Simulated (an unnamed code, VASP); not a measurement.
**SnSe2: VASP beside the unnamed code**

Aim: how closely do two programs agree when they are given the same cell, functional and k mesh? The cell is taken from a series of runs on this material, whose earlier steps may have relaxed, scaled, displaced or heated it; both programs get it as it stands.

Calculated with the unnamed code; plane waves, with VASP 6.6.1 beside it; PBE.

## (1) The starting structure

The cell holds 3 atoms: 1 Sn and 2 Se. Cell: a = 3.794 Å, b = 3.794 Å, c = 30.460 Å, α = 90.0°, β = 90.0°, γ = 120.0°. Vacuum lies along c.

## (2) VASP: zone-centre phonons, PBE, pair 1

Second derivatives magnify differences that forces hide, and they need a tight electronic threshold.

Lines of VASP's logs that name or quote its potential files are left out.

INCAR reads:

```
SYSTEM = SnSe2
PREC = Accurate
ENCUT = 500
EDIFF = 1E-08
NELM = 120
ISMEAR = 0
SIGMA = 0.1
LREAL = .FALSE.
ALGO = Normal
GGA = PE
NBANDS = 19
LORBIT = 11
LWAVE = .FALSE.
LCHARG = .FALSE.
ISIF = 2
IBRION = 8
LASPH = .TRUE.
GGA_COMPAT = .FALSE.
NELMDL = -8
KPAR = 2
```

POSCAR reads:

```
SnSe2
1.0
    3.7941948910      0.0000000000      0.0000000000
   -1.8970974455      3.2858691626      0.0000000000
    0.0000000000      0.0000000000     30.4600000000
Sn Se
1 2
Direct
    0.3333333333      0.6666666667      0.3282994091
    0.6666666666      0.3333333334      0.3849452768
    0.6666666666      0.3333333334      0.2716535415
```

KPOINTS reads:

```
Automatic mesh
0
Gamma
12 12 1
0 0 0
```

PAW data sets: Sn_d and Se (PBE family, release 64).

On the command line:

```bash
$ mpirun -np 2 vasp_std
```

Numbers of over 12 decimals in the logs are rounded to 6 here.

Output:

```text
[banner, memory and clock lines left out]
running    2 mpi-ranks, on    1 nodes
 distrk:  each k-point on    1 cores,    2 groups
 distr:  one band on    1 cores,    1 groups

 POSCAR found type information on POSCAR SnSe
 POSCAR found :  2 types and       3 ions
 LDA part: xc-table for (Slater+PW92), standard interpolation
 POSCAR, INCAR and KPOINTS ok, starting setup
 FFT: planning ... GRIDC
 FFT: planning ... GRID_SOFT
 FFT: planning ... GRID
 WAVECAR not read
 entering main loop
       N       E                     dE             d eps       ncg     rms          rms(c)
DAV:   1     0.172380179126E+03    0.17238E+03   -0.10128E+04   874   0.985E+02
DAV:   2     0.936313232167E+01   -0.16302E+03   -0.15990E+03   989   0.215E+02
DAV:   3    -0.108829618021E+02   -0.20246E+02   -0.20119E+02   912   0.854E+01
DAV:   4    -0.114354348870E+02   -0.55247E+00   -0.55143E+00   968   0.175E+01
DAV:   5    -0.114477563246E+02   -0.12321E-01   -0.12320E-01  1052   0.273E+00
DAV:   6    -0.114479281646E+02   -0.17184E-03   -0.17184E-03   975   0.265E-01
DAV:   7    -0.114479319990E+02   -0.38344E-05   -0.38343E-05  1069   0.405E-02
DAV:   8    -0.114479320671E+02   -0.68158E-07   -0.68421E-07  1039   0.477E-03    0.455E+00
DAV:   9    -0.111004769776E+02    0.34746E+00   -0.83077E-01  1025   0.848E+00    0.293E+00
DAV:  10    -0.110791309197E+02    0.21346E-01   -0.23682E-01   827   0.282E+00    0.620E-01
DAV:  11    -0.110766831564E+02    0.24478E-02   -0.23638E-02   880   0.139E+00    0.304E-01
DAV:  12    -0.110770564057E+02   -0.37325E-03   -0.23758E-03   769   0.332E-01    0.764E-02
DAV:  13    -0.110770916008E+02   -0.35195E-04   -0.15937E-04  1034   0.985E-02    0.384E-02
DAV:  14    -0.110771492896E+02   -0.57689E-04   -0.72764E-05   740   0.480E-02    0.106E-02
[...]
DAV:  21    -0.110772125698E+02   -0.82845E-06   -0.90826E-09   812   0.706E-04    0.379E-04
DAV:  22    -0.110772136730E+02   -0.11031E-05   -0.11406E-08   736   0.620E-04    0.349E-04
DAV:  23    -0.110772144271E+02   -0.75416E-06   -0.10372E-08   747   0.464E-04    0.243E-04
DAV:  24    -0.110772146435E+02   -0.21633E-06   -0.12980E-09   769   0.173E-04    0.136E-04
DAV:  25    -0.110772148314E+02   -0.18790E-06    0.58226E-10   675   0.112E-04    0.415E-05
DAV:  26    -0.110772149134E+02   -0.82035E-07    0.12617E-09   737   0.742E-05    0.384E-05
DAV:  27    -0.110772149558E+02   -0.42379E-07    0.14238E-09   667   0.533E-05    0.405E-05
DAV:  28    -0.110772149638E+02   -0.80736E-08    0.17861E-09   656   0.284E-05
   1 F= -.11077215E+02 E0= -.11075485E+02  d E =-.346013E-02
 Linear response reoptimize wavefunctions to high precision
DAV:   1    -0.110772149664E+02   -0.25648E-08    0.18113E-09   697   0.188E-05
DAV:   2    -0.110772149664E+02    0.16371E-10    0.18205E-09   496   0.821E-06
DAV:   3    -0.110772149663E+02    0.80036E-10    0.18195E-09   460   0.479E-06
 Linear response DOF=           4
 Linear response progress:
  Degree of freedom:   1/  4
       N       E                     dE             d eps       ncg     rms          rms(c)
RMM:   1    -0.207972310661E+00   -0.20797E+00    0.76381E-01  3309   0.135E+01
RMM:   2    -0.213111058058E+00   -0.51387E-02   -0.14800E-02  4963   0.932E-01    0.703E-02
RMM:   3    -0.212983226714E+00    0.12783E-03   -0.13932E-03  5292   0.249E-01    0.365E-02
RMM:   4    -0.212708997510E+00    0.27423E-03   -0.12600E-04  5524   0.850E-02    0.192E-02
RMM:   5    -0.212553519085E+00    0.15548E-03   -0.23382E-05  5315   0.346E-02    0.447E-03
RMM:   6    -0.212543567280E+00    0.99518E-05   -0.32242E-06  5902   0.138E-02    0.219E-03
RMM:   7    -0.212551809427E+00   -0.82421E-05   -0.19987E-07  5871   0.568E-03    0.300E-04
RMM:   8    -0.212551454275E+00    0.35515E-06    0.11790E-07  6137   0.236E-03    0.172E-04
RMM:   9    -0.212552747026E+00   -0.12928E-05    0.28190E-07  5906   0.106E-03    0.199E-05
RMM:  10    -0.212552883478E+00   -0.13645E-06    0.11510E-07  6272   0.463E-04    0.118E-05
RMM:  11    -0.212552919303E+00   -0.35825E-07    0.87337E-08  6183   0.214E-04    0.941E-06
RMM:  12    -0.212552931858E+00   -0.12555E-07    0.44001E-08  6162   0.104E-04    0.214E-06
RMM:  13    -0.212552926606E+00    0.52522E-08    0.32630E-08  6219   0.513E-05    0.976E-07
 first order change of Fermi-energy  -0.14221E-04
 force on displaced ion       1 direction 1 :  -4.256  -0.000   0.000
 Linear response progress:
  Degree of freedom:   2/  4
       N       E                     dE             d eps       ncg     rms          rms(c)
RMM:   1    -0.237782697671E+00   -0.23778E+00    0.80210E-01   865   0.133E+01
RMM:   2    -0.241577185748E+00   -0.37945E-02   -0.16498E-02  1276   0.955E-01    0.110E-01
RMM:   3    -0.240658671951E+00    0.91851E-03   -0.19757E-03  1390   0.294E-01    0.792E-02
RMM:   4    -0.240130350555E+00    0.52832E-03   -0.26721E-04  1389   0.111E-01    0.427E-02
RMM:   5    -0.239573751030E+00    0.55660E-03   -0.11368E-04  1366   0.777E-02    0.132E-02
RMM:   6    -0.239513325464E+00    0.60426E-04   -0.80315E-06  1487   0.291E-02    0.694E-03
RMM:   7    -0.239575247607E+00   -0.61922E-04    0.52347E-07  1417   0.119E-02    0.187E-03
RMM:   8    -0.239572621695E+00    0.26259E-05   -0.18082E-06  1450   0.452E-03    0.984E-04
RMM:   9    -0.239580912928E+00   -0.82912E-05    0.35632E-07  1428   0.209E-03    0.211E-04
RMM:  10    -0.239581683385E+00   -0.77046E-06    0.51552E-07  1474   0.959E-04    0.157E-04
RMM:  11    -0.239583115531E+00   -0.14321E-05   -0.85562E-08  1410   0.728E-04    0.127E-04
RMM:  12    -0.239582630792E+00    0.48474E-06   -0.67595E-08  1443   0.362E-04    0.102E-04
RMM:  13    -0.239581641985E+00    0.98881E-06   -0.88552E-08  1457   0.291E-04    0.201E-05
RMM:  14    -0.239581764678E+00   -0.12269E-06    0.88536E-08  1521   0.838E-05    0.172E-05
RMM:  15    -0.239581785218E+00   -0.20540E-07   -0.38262E-08  1407   0.533E-05    0.611E-06
RMM:  16    -0.239581736065E+00    0.49152E-07   -0.16360E-08  1509   0.214E-05    0.652E-06
RMM:  17    -0.239581818646E+00   -0.82581E-07    0.24774E-09  1368   0.271E-05    0.163E-06
RMM:  18    -0.239581816670E+00    0.19764E-08   -0.43972E-09  1446   0.816E-06    0.150E-06
 first order change of Fermi-energy  -0.13766E-03
 force on displaced ion       1 direction 3 :   0.000  -0.000 -13.203
 Linear response progress:
  Degree of freedom:   3/  4
       N       E                     dE             d eps       ncg     rms          rms(c)
RMM:   1    -0.782094716260E-01   -0.78209E-01    0.59301E-02  6455   0.134E+00
RMM:   2    -0.781230765469E-01    0.86395E-04   -0.24016E-03  4747   0.272E-01    0.949E-02
RMM:   3    -0.783692120615E-01   -0.24614E-03   -0.19435E-04  5330   0.818E-02    0.496E-02
RMM:   4    -0.787422128828E-01   -0.37300E-03   -0.73974E-05  5394   0.491E-02    0.760E-03
RMM:   5    -0.787670752804E-01   -0.24862E-04   -0.60185E-06  5713   0.159E-02    0.320E-03
RMM:   6    -0.787650166618E-01    0.20586E-05   -0.50570E-07  5816   0.377E-03    0.145E-03
RMM:   7    -0.787713632392E-01   -0.63466E-05   -0.11267E-07  5653   0.139E-03    0.362E-04
RMM:   8    -0.787737063864E-01   -0.23431E-05   -0.41655E-08  5965   0.502E-04    0.943E-05
RMM:   9    -0.787735154968E-01    0.19089E-06    0.30011E-07  5950   0.185E-04    0.184E-05
RMM:  10    -0.787735468642E-01   -0.31367E-07   -0.29580E-09  6477   0.568E-05    0.100E-05
RMM:  11    -0.787736117938E-01   -0.64930E-07    0.32914E-09  5807   0.208E-05    0.365E-06
RMM:  12    -0.787736388495E-01   -0.27056E-07    0.44582E-09  5898   0.917E-06    0.160E-06
RMM:  13    -0.787736374576E-01    0.13919E-08    0.75446E-09  5041   0.270E-06    0.728E-07
 first order change of Fermi-energy  -0.21022E-04
 force on displaced ion       2 direction 1 :   0.006   0.000  -0.001
 Linear response progress:
  Degree of freedom:   4/  4
       N       E                     dE             d eps       ncg     rms          rms(c)
RMM:   1    -0.117013968034E+00   -0.11701E+00    0.57791E-02  1571   0.144E+00
RMM:   2    -0.114529659517E+00    0.24843E-02   -0.32403E-03  1308   0.278E-01    0.958E-02
RMM:   3    -0.114337025513E+00    0.19263E-03   -0.31739E-04  1404   0.948E-02    0.477E-02
RMM:   4    -0.114279773795E+00    0.57252E-04   -0.77174E-05  1403   0.430E-02    0.282E-02
RMM:   5    -0.114281521925E+00   -0.17481E-05   -0.27391E-05  1396   0.283E-02    0.847E-03
RMM:   6    -0.114288591336E+00   -0.70694E-05   -0.23776E-06  1482   0.962E-03    0.382E-03
RMM:   7    -0.114292786774E+00   -0.41954E-05   -0.71896E-07  1379   0.436E-03    0.572E-04
RMM:   8    -0.114293660618E+00   -0.87384E-06   -0.82821E-08  1400   0.156E-03    0.354E-04
RMM:   9    -0.114297062629E+00   -0.34020E-05   -0.16171E-07  1344   0.127E-03    0.223E-04
RMM:  10    -0.114297862992E+00   -0.80036E-06   -0.28026E-08  1495   0.482E-04    0.131E-04
RMM:  11    -0.114299780550E+00   -0.19176E-05   -0.14160E-07  1421   0.514E-04    0.789E-05
RMM:  12    -0.114300081080E+00   -0.30053E-06    0.63459E-07  1444   0.208E-04    0.373E-05
RMM:  13    -0.114300262560E+00   -0.18148E-06   -0.11469E-07  1440   0.203E-04    0.226E-05
RMM:  14    -0.114300251122E+00    0.11438E-07    0.27538E-07  1430   0.113E-04    0.100E-05
RMM:  15    -0.114300279551E+00   -0.28430E-07   -0.82541E-09  1454   0.667E-05    0.794E-06
RMM:  16    -0.114300307370E+00   -0.27818E-07    0.27020E-08  1441   0.327E-05    0.331E-06
RMM:  17    -0.114300323695E+00   -0.16325E-07   -0.43953E-08  1484   0.250E-05    0.234E-06
RMM:  18    -0.114300324115E+00   -0.41988E-09    0.15122E-08  1452   0.142E-05    0.126E-06
 first order change of Fermi-energy   0.25373E+00
 force on displaced ion       2 direction 3 :  -0.000   0.000  -9.073
 Linear response finished
```

From OUTCAR (step 2):

```text
ion  position               nearest neighbor table
   1  0.333  0.667  0.328-   3 2.79   3 2.79   3 2.79   2 2.79   2 2.79   2 2.79
   2  0.667  0.333  0.385-   1 2.79   1 2.79   1 2.79
   3  0.667  0.333  0.272-   1 2.79   1 2.79   1 2.79

  LATTYP: Found a hexagonal cell.
 ALAT       =     3.7941948910
 C/A-ratio  =     8.0280536122

 Subroutine GETGRP returns: Found 12 space group operations
 (whereof  6 operations were pure point group operations)

The static configuration has the point symmetry C_3v.
 The point group associated with its full space group is D_3h.

 Found     19 irreducible k-points:

   k-points           NKPTS =     19   k-points in BZ     NKDIM =     19   number of bands    NBANDS=     19

   dimension x,y,z NGX =    28 NGY =   28 NGZ =  224
   dimension x,y,z NGXF=    56 NGYF=   56 NGZF=  448

   ENCUT  =  500.0 eV  36.75 Ry    6.06 a.u.   6.92  6.92 55.54*2*pi/ulx,y,z

   NELECT =      26.0000    total number of electrons

 k-points in reciprocal lattice and weights: Automatic mesh
   0.00000000  0.00000000  0.00000000       0.007
   0.08333333  0.00000000  0.00000000       0.042
   0.16666667  0.00000000  0.00000000       0.042
   0.25000000  0.00000000  0.00000000       0.042
   0.33333333  0.00000000  0.00000000       0.042
   0.41666667  0.00000000  0.00000000       0.042
   0.50000000  0.00000000  0.00000000       0.021
   0.08333333  0.08333333  0.00000000       0.042
   0.16666667  0.08333333  0.00000000       0.083
[...]
0.33333333  0.25000000  0.00000000       0.083
   0.33333333  0.33333333  0.00000000       0.014

 average (electrostatic) potential at core
       1-110.9285       2 -61.4007       3 -61.4007

  Total        0.0219291      0.0219291      0.0404551      0.0000000      0.0000000     -0.0000000
  in kB        0.0925193      0.0925193      0.1706804      0.0000000      0.0000000     -0.0000000
  external PRESSURE =       0.1185730 kB  Pullay stress =       0.0000000 kB

  energy-cutoff  :      500.00
  volume of cell :      379.75
      direct lattice vectors                 reciprocal lattice vectors
     3.794194891  0.000000000  0.000000000     0.263560526  0.152166740  0.000000000
    -1.897097446  3.285869163  0.000000000     0.000000000  0.304333481  0.000000000
     0.000000000  0.000000000 30.460000000     0.000000000  0.000000000  0.032829941

 POSITION                                       TOTAL-FORCE (eV/Angst)
 -----------------------------------------------------------------------------------
     -0.00000      2.19058     10.00000         0.000000      0.000000     -0.000000
      1.89710      1.09529     11.72543        -0.000000     -0.000000      0.015463
      1.89710      1.09529      8.27457        -0.000000     -0.000000     -0.015463
 -----------------------------------------------------------------------------------
    total drift:                                0.000001     -0.000000      0.000084

 Eigenvectors and eigenvalues of the dynamical matrix
 ----------------------------------------------------

   1 f  =    6.899427 THz    43.350379 2PiTHz  230.140115 cm-1    28.533725 meV
             X         Y         Z           dx          dy          dz
     -0.000000  2.190579 10.000000     0.000000   -0.000000   -0.755673
      1.897097  1.095290 11.725433    -0.000000    0.000000    0.463119
      1.897097  1.095290  8.274567    -0.000000    0.000000    0.463119

   2 f  =    5.978911 THz    37.566608 2PiTHz  199.435014 cm-1    24.726779 meV
             X         Y         Z           dx          dy          dz
     -0.000000  2.190579 10.000000     0.000000   -0.000000    0.000000
      1.897097  1.095290 11.725433    -0.000000    0.000000    0.707107
      1.897097  1.095290  8.274567    -0.000000    0.000000   -0.707107

   3 f  =    3.914353 THz    24.594608 2PiTHz  130.568776 cm-1    16.188458 meV
             X         Y         Z           dx          dy          dz
     -0.000000  2.190579 10.000000    -0.000000    0.756222    0.000000
      1.897097  1.095290 11.725433     0.000000   -0.462670    0.000000
      1.897097  1.095290  8.274567     0.000000   -0.462670    0.000000

   4 f  =    3.914353 THz    24.594608 2PiTHz  130.568776 cm-1    16.188458 meV
             X         Y         Z           dx          dy          dz
     -0.000000  2.190579 10.000000    -0.756222   -0.000000   -0.000000
      1.897097  1.095290 11.725433     0.462670    0.000000   -0.000000
      1.897097  1.095290  8.274567     0.462670    0.000000   -0.000000

   5 f/i=    0.001186 THz     0.007451 2PiTHz    0.039555 cm-1     0.004904 meV
             X         Y         Z           dx          dy          dz
     -0.000000  2.190579 10.000000    -0.000000   -0.000000    0.654950
      1.897097  1.095290 11.725433    -0.000000   -0.000000    0.534341
      1.897097  1.095290  8.274567    -0.000000   -0.000000    0.534341

   6 f/i=    0.003961 THz     0.024887 2PiTHz    0.132120 cm-1     0.016381 meV
             X         Y         Z           dx          dy          dz
     -0.000000  2.190579 10.000000     0.044884    0.652773    0.000000
      1.897097  1.095290 11.725433     0.036681    0.533470    0.000000
      1.897097  1.095290  8.274567     0.036681    0.533470    0.000000

   7 f/i=    0.003961 THz     0.024887 2PiTHz    0.132120 cm-1     0.016381 meV
             X         Y         Z           dx          dy          dz
     -0.000000  2.190579 10.000000    -0.652773    0.044884   -0.000000
      1.897097  1.095290 11.725433    -0.533470    0.036681   -0.000000
      1.897097  1.095290  8.274567    -0.533470    0.036681   -0.000000

   8 f/i=    2.568489 THz    16.138294 2PiTHz   85.675580 cm-1    10.622413 meV
             X         Y         Z           dx          dy          dz
     -0.000000  2.190579 10.000000     0.000000   -0.000000    0.000000
      1.897097  1.095290 11.725433    -0.707107   -0.000005   -0.000000
      1.897097  1.095290  8.274567     0.707107    0.000005    0.000000

   9 f/i=    2.568489 THz    16.138294 2PiTHz   85.675580 cm-1    10.622413 meV
             X         Y         Z           dx          dy          dz
     -0.000000  2.190579 10.000000    -0.000000   -0.000000   -0.000000
      1.897097  1.095290 11.725433    -0.000005    0.707107   -0.000000
      1.897097  1.095290  8.274567     0.000005   -0.707107   -0.000000

 ELASTIC MODULI CONTR FROM IONIC RELAXATION (kBar)
 Direction    XX          YY          ZZ          XY          YZ          ZX
 --------------------------------------------------------------------------------
 XX          -6.1285     -3.1419    -36.6961      0.0000      0.0000     -0.0000
 YY          -3.1419     -6.1285    -36.6961     -0.0000     -0.0000     -0.0000
 ZZ         -36.6961    -36.6961   -290.5169      0.0000      0.0000     -0.0000
 XY           0.0000     -0.0000      0.0000     -1.4933     -0.0000      0.0000
 YZ           0.0000     -0.0000      0.0000     -0.0000     -0.0000      0.0000
 ZX          -0.0000     -0.0000     -0.0000     -0.0000      0.0000      0.0000
 --------------------------------------------------------------------------------
```

The gap is under twice the smearing width, so the edge states are partly filled and the run can't tell a small gap from a semimetal.

(Part 1 of 2 ends here.)

[Lines on the potential files, build, host, timing and source positions are cut from VASP's logs without a mark.]

[Logs are printed without paths, hosts, clocks, repeated set-up lines and the standing remarks that a program may print on its own settings, such as how far it seeks lower states.]

[Hosts, paths, dates, database ids (printed as entryN), source tags and the programs' standing remarks are cut or masked in the printed files.]

[VASP runs that did not converge can be left out without a line of their own.]
